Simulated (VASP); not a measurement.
Level of theory: PBE GGA, VASP's PBE PAW potentials (set 64) (plane waves; VASP). Each cell was relaxed at this level.

Without a dispersion term in the relaxation, distances and binding between the weakly bound layers, chains or molecules are unreliable, and so is what depends on them.

Problem. Which of these has an unstable (imaginary) mode at Γ?
(A) GaP, F-43m (216)
(B) MoSe2, P6_3/mmc (194)
(C) CeO2, Fm-3m (225)
(D) KTaO3, Pm-3m (221)

Solution. D, KTaO3, Pm-3m (221). Its optical Γ-point modes are 69i (×3), 179 (×3), 263 (×3), 505 (×3) cm⁻¹. This is the static, harmonic result at PBE's own relaxed lattice constant. Real KTaO3 is an incipient ferroelectric that stays cubic down to the lowest temperatures.
